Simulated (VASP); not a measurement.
These are PBE GGA, VASP's PBE PAW potentials (set 64) (plane waves; VASP) values and carry that method's errors.

Input for VASP

**POSCAR**
```
ZrO2
1.0
  0.0000000000   2.5591991727   2.5591991727
  2.5591991727   0.0000000000   2.5591991727
  2.5591991727   2.5591991727   0.0000000000
Zr O
1 2
Cartesian
  0.0000000000   0.0000000000   0.0000000000
  1.2295995862   1.2795995864   1.2795995864
  3.8387987591   3.8387987591   3.8387987591
```

File KPOINTS:
```
K-points
0
gamma
8 8 8
```

INCAR:
```
# general
SYSTEM  = ZrO2
PREC    = Accurate
ENCUT   = 600
LREAL   = F
LASPH   = T

# electronic loop
EDIFF   = 1E-7
NELM    = 100
ALGO    = Normal
LMAXMIX = 4

# smearing
ISMEAR  = 0
SIGMA   = 0.05

# functional
GGA     = PE

# ions
ISIF    = 2

# output
LWAVE   = F
LCHARG  = F
```

POTCAR, in this order: Zr_sv O (PBE.64 set). Program: vasp_std.

Q: Predict the energy per atom (σ→0), largest force.

A: 
| Property | Result |
|---|---|
| energy per atom (σ→0) | -9.520 eV/atom |
| largest force | 0.497 eV/Å |

OSZICAR:
```
...
DAV:  10    -0.285610822379E+02   -0.11940E-02   -0.50696E-03  3552   0.722E-01    0.145E-01
DAV:  11    -0.285610991316E+02   -0.16894E-04   -0.16557E-03  4048   0.340E-01    0.133E-01
DAV:  12    -0.285610449912E+02    0.54140E-04   -0.30471E-04  3344   0.139E-01    0.567E-03
DAV:  13    -0.285610465906E+02   -0.15994E-05   -0.13057E-05  4272   0.267E-02    0.319E-03
DAV:  14    -0.285610469020E+02   -0.31135E-06   -0.21740E-06  3664   0.982E-03    0.352E-03
DAV:  15    -0.285610467355E+02    0.16643E-06   -0.19623E-07  2976   0.394E-03    0.337E-04
DAV:  16    -0.285610467376E+02   -0.20746E-08   -0.10690E-08  1968   0.936E-04
   1 F= -.28561047E+02 E0= -.28561047E+02  d E =-.368889E-27
```

The compound is ZrO2 in the fluorite structure, the high-temperature cubic form, which is unstable at 0 K; the monoclinic form is the stable one. This cell was strained or had an atom moved on purpose.
